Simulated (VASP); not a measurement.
All values below come from r2SCAN meta-GGA, VASP's PBE PAW potentials (set 64) (plane waves; VASP).

A VASP calculation is set up with these files.

KPOINTS:
```
Automatic mesh
0
Gamma
12 12 12
0 0 0
```

INCAR:
```
# general
SYSTEM   =  ZrN
PREC     =  Accurate
ENCUT    =  520
LREAL    =  F
LASPH    =  T

# electronic loop
EDIFF    =  1E-6
NELM     =  100
ALGO     =  Normal
LMAXMIX  =  4
LMIXTAU  =  T

# smearing
ISMEAR   =  1
SIGMA    =  0.1

# functional
METAGGA  =  R2SCAN

# ions
IBRION   =  2
NSW      =  60
ISIF     =  3
EDIFFG   =  -0.01

# output
LWAVE    =  F
LCHARG   =  F
```

File POSCAR:
```
ZrN
1.0
  0.0000000000   2.2900000000   2.2900000000
  2.2900000000   0.0000000000   2.2900000000
  2.2900000000   2.2900000000   0.0000000000
Zr N
1 1
Cart
  0.0000000000   0.0000000000   0.0000000000
  2.2900000000   2.2900000000   2.2900000000
```

POTCAR, in this order: Zr_sv N (PBE.64 set). Program: vasp_std.

Output

OSZICAR:
```
       N       E                     dE             d eps       ncg     rms          rms(c)
DAV:   1     0.114767839205E+03    0.11477E+03   -0.97634E+03  1728   0.144E+03
DAV:   2    -0.390203489956E+02   -0.15379E+03   -0.14558E+03  2060   0.384E+02
DAV:   3    -0.463548112488E+02   -0.73345E+01   -0.71751E+01  2516   0.800E+01
DAV:   4    -0.466532130671E+02   -0.29840E+00   -0.29795E+00  2304   0.141E+01
DAV:   5    -0.466588172510E+02   -0.56042E-02   -0.56033E-02  2400   0.174E+00    0.238E+01
DAV:   6    -0.350614634960E+02    0.11597E+02   -0.12700E+01  2228   0.367E+01    0.731E+00
DAV:   7    -0.361159656686E+02   -0.10545E+01   -0.80077E-01  1980   0.909E+00    0.474E+00
DAV:   8    -0.349216159179E+02    0.11943E+01   -0.79352E-01  1972   0.113E+01    0.134E+00
DAV:   9    -0.358483622530E+02   -0.92675E+00   -0.43637E-01  1924   0.778E+00    0.132E+00
DAV:  10    -0.358460071463E+02    0.23551E-02   -0.72381E-02  2028   0.220E+00    0.835E-01
DAV:  11    -0.358472951483E+02   -0.12880E-02   -0.66753E-03  2056   0.695E-01    0.467E-01
DAV:  12    -0.358452034857E+02    0.20917E-02   -0.15715E-02  2164   0.127E+00    0.115E-01
DAV:  13    -0.358458630729E+02   -0.65959E-03   -0.15806E-03  2336   0.334E-01    0.136E-01
DAV:  14    -0.358458580100E+02    0.50629E-05   -0.32412E-05  2188   0.501E-02    0.135E-01
DAV:  15    -0.358458386877E+02    0.19322E-04   -0.71838E-04  2004   0.223E-01    0.145E-01
DAV:  16    -0.358456525927E+02    0.18609E-03   -0.67781E-04  2160   0.199E-01    0.552E-02
DAV:  17    -0.358457160558E+02   -0.63463E-04   -0.39812E-04  2140   0.147E-01    0.453E-02
DAV:  18    -0.358457180346E+02   -0.19788E-05   -0.62616E-06  2032   0.268E-02    0.421E-02
DAV:  19    -0.358457154931E+02    0.25415E-05   -0.20118E-05  2044   0.437E-02    0.161E-02
DAV:  20    -0.358457144455E+02    0.10476E-05   -0.12182E-05  2308   0.341E-02    0.873E-03
DAV:  21    -0.358457155359E+02   -0.10904E-05   -0.13835E-06  1088   0.137E-02    0.380E-03
DAV:  22    -0.358457135486E+02    0.19873E-05   -0.43434E-07   904   0.746E-03    0.289E-03
DAV:  23    -0.358457140210E+02   -0.47246E-06   -0.43115E-08   908   0.263E-03
   1 F= -.35845714E+02 E0= -.35845960E+02  d E =-.358457E+02
       N       E                     dE             d eps       ncg     rms          rms(c)
DAV:   1    -0.358598659367E+02   -0.14152E-01   -0.64600E-01  1748   0.986E+00    0.162E+00
DAV:   2    -0.358456567756E+02    0.14209E-01   -0.44443E-02  1756   0.251E+00    0.523E-01
DAV:   3    -0.358435457369E+02    0.21110E-02   -0.16046E-02  2088   0.131E+00    0.184E-01
DAV:   4    -0.358443037905E+02   -0.75805E-03   -0.11422E-03  2092   0.403E-01    0.141E-01
DAV:   5    -0.358445124785E+02   -0.20869E-03   -0.40588E-04  2468   0.133E-01    0.632E-02
DAV:   6    -0.358445141982E+02   -0.17197E-05   -0.18462E-04  1884   0.150E-01    0.261E-02
DAV:   7    -0.358445851890E+02   -0.70991E-04   -0.21511E-04  2472   0.119E-01    0.123E-02
DAV:   8    -0.358445807638E+02    0.44252E-05   -0.30220E-06  1864   0.181E-02    0.915E-03
DAV:   9    -0.358445789847E+02    0.17791E-05   -0.45254E-06  1736   0.186E-02    0.159E-03
DAV:  10    -0.358445775472E+02    0.14375E-05   -0.44081E-07   864   0.684E-03    0.144E-03
DAV:  11    -0.358445778819E+02   -0.33479E-06   -0.11573E-07   864   0.322E-03
   2 F= -.35844578E+02 E0= -.35844827E+02  d E =0.113614E-02
       N       E                     dE             d eps       ncg     rms          rms(c)
DAV:   1    -0.358528600043E+02   -0.82825E-02   -0.27893E-01  1744   0.645E+00    0.108E+00
DAV:   2    -0.358466217448E+02    0.62383E-02   -0.18403E-02  1752   0.164E+00    0.338E-01
DAV:   3    -0.358455910187E+02    0.10307E-02   -0.68075E-03  2164   0.860E-01    0.125E-01
DAV:   4    -0.358459993741E+02   -0.40836E-03   -0.46849E-04  2084   0.258E-01    0.954E-02
DAV:   5    -0.358460899843E+02   -0.90610E-04   -0.17896E-04  2428   0.894E-02    0.417E-02
DAV:   6    -0.358461357869E+02   -0.45803E-04   -0.94637E-05  1948   0.102E-01    0.145E-02
DAV:   7    -0.358461445553E+02   -0.87685E-05   -0.94432E-05  2320   0.822E-02    0.756E-03
DAV:   8    -0.358461459475E+02   -0.13922E-05   -0.16132E-06  1524   0.127E-02    0.607E-03
DAV:   9    -0.358461474536E+02   -0.15061E-05   -0.21041E-06  1412   0.128E-02    0.142E-03
DAV:  10    -0.358461486513E+02   -0.11977E-05   -0.15047E-07   864   0.401E-03    0.955E-04
DAV:  11    -0.358461485109E+02    0.14032E-06   -0.33534E-08   864   0.173E-03
   3 F= -.35846149E+02 E0= -.35846396E+02  d E =-.434490E-03
```

**OUTCAR**
```
------------------------ aborting loop because EDIFF is reached ----------------------------------------
  FORCE on cell =-STRESS in cart. coord.  units (eV):
  Direction    XX          YY          ZZ          XY          YZ          ZX
  --------------------------------------------------------------------------------------
  Total        0.0012389      0.0012389      0.0012389     -0.0000000     -0.0000000      0.0000000
  in kB        0.0822594      0.0822594      0.0822594     -0.0000000     -0.0000000      0.0000000
  external PRESSURE =       0.0822594 kB  Pullay stress =       0.0000000 kB
  volume of cell :       24.13
      direct lattice vectors                 reciprocal lattice vectors
     0.000000000  2.293571451  2.293571451    -0.218000621  0.218000621  0.218000621
     2.293571451  0.000000000  2.293571451     0.218000621 -0.218000621  0.218000621
     2.293571451  2.293571451 -0.000000000     0.218000621  0.218000621 -0.218000621
 POSITION                                       TOTAL-FORCE (eV/Angst)
 -----------------------------------------------------------------------------------
      0.00000      0.00000      0.00000        -0.000000      0.000000      0.000000
      2.29357      2.29357      2.29357         0.000000     -0.000000     -0.000000
 -----------------------------------------------------------------------------------
    total drift:                                0.000000     -0.000000     -0.000000
  FREE ENERGIE OF THE ION-ELECTRON SYSTEM (eV)
  ---------------------------------------------------
  free  energy   TOTEN  =       -35.8461485109 eV

  energy  without entropy=      -35.8468895170  energy(sigma->0) =      -35.84639551

 reached required accuracy - stopping structural energy minimisation
```
(Selected blocks of OUTCAR.)

CONTCAR:
```
ZrN
   1.00000000000000
     0.0000000000000000    2.2935714512035119    2.2935714512035119
     2.2935714512035119    0.0000000000000000    2.2935714512035119
     2.2935714512035119    2.2935714512035119   -0.0000000000000000
  Zr              N
     1     1
Direct
     0.0000000000000000    0.0000000000000000    0.0000000000000000
     0.5000000000000000    0.5000000000000000    0.5000000000000000
```

The compound is ZrN in the rock salt structure. This run relaxes it. Symmetry was kept, so distortions that lower it aren't found. The electron count is odd and the run is not spin-polarised, which forces a metal.
